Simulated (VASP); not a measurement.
# Screened Coulomb integrals of an active space by constrained RPA for 7 molecules with fluorine

PBE, constrained RPA for the effective Coulomb interaction, VASP 6.6.1. Room added around the molecule (Å): 8; Cutoff of the response function (eV): 80; k mesh: 1 × 1 × 1; ENCUT (eV): 490.

| System | SMILES | Target states | Screened Coulomb integral, mean over all pairs of target states (eV) | Bare Coulomb integral, mean over all pairs (eV) |
|---|---|---|---|---|
| WN₂H₂F₂ | [NH]=[W](=[NH])([F])[F] | HOMO-1 to LUMO+1 | 6.86 | 8.96 |
| InCNF₂ | N#[C][In]([F])[F] | HOMO-1 to LUMO+1 | 6.46 | 7.56 |
| TiH₂O₂F₂ | [OH][Ti]([OH])([F])[F] | HOMO-2 to LUMO+1 | 7.53 | 10.38 |
| MoO₂F₂ | [O]=[Mo](=[O])([F])[F] | HOMO-2 to LUMO+1 | 7.78 | 10.12 |
| InF₃ | [F][In]([F])[F] | HOMO-1 to LUMO+1 | 7.10 | 8.30 |
| PF₃ | FP(F)F | HOMO-1 to LUMO+1 | 7.85 | 9.19 |
| C₃H₃SF | FCC1=CS1 | HOMO-1 to LUMO+1 | 6.43 | 8.08 |

Limits: noted for InF₃: bands 16 and 17 have equal energies, and equal levels are mixed arbitrarily, so single integrals with them aren't fixed.

## Input for InF₃

INCAR.step1:
```
SYSTEM = InF3
  ENCUT = 490
  PREC = Accurate
  ISMEAR = -1
  SIGMA = 0.02
  LASPH = .True.
  EDIFF = 1E-7
  GGA = PE
  ALGO = Normal
  NELM = 150
  LWAVE = .True.
  LCHARG = .False.
```

INCAR.step2, as INCAR.step1 but for:
```
- NELM = 150
+ NELM = 40
+ NELMIN = 12
+ NBANDS = 373
+ LOPTICS = .True.
```

INCAR.step3:
```
SYSTEM = InF3
ENCUT = 490
PREC = Accurate
ISMEAR = -1
SIGMA = 0.02
LASPH = .True.
GGA = PE
ALGO = CRPA
NBANDS = 376
ENCUTGW = 80
PRECFOCK = Fast
LOCALIZED_BASIS = BLOCH
LWAVE = .False.
LCHARG = .False.
NCRPA_BANDS = 16 17 18 19
NTARGET_STATES = 16 17 18 19
```

KPOINTS:
```
k-points
0
Gamma
  1 1 1
```

POSCAR:
```
InF3
1.0
   11.0700000000      0.0000000000      0.0000000000
    0.0000000000      9.8800000000      0.0000000000
    0.0000000000      0.0000000000     10.8400000000
F In
3 1
Direct
    0.3611653100      0.4452783400      0.6309271200
    0.6388346900      0.4046305700      0.5205858000
    0.4410840100      0.5953694300      0.3690728800
    0.4803703800      0.4817560800      0.5068588600
```

Commands (each step's output is kept before the next begins):
```
cat potpaw_PBE.64/F_GW/POTCAR potpaw_PBE.64/In_d_GW/POTCAR > POTCAR
cp INCAR.step1 INCAR
mpirun -np 4 vasp_std > vasp.out
cp INCAR.step2 INCAR
mpirun -np 4 vasp_std > vasp.out
cp INCAR.step3 INCAR
mpirun -np 4 vasp_std > vasp.out
```

Time and hardware: 7 timed runs behind this (inputs of 4 to 8 atoms) took 1.7 to 7.4 min of wall time each (median 3.2 min), on 4 MPI ranks of various Intel Xeon processors. The hosts were shared with other jobs, which can slow a run.
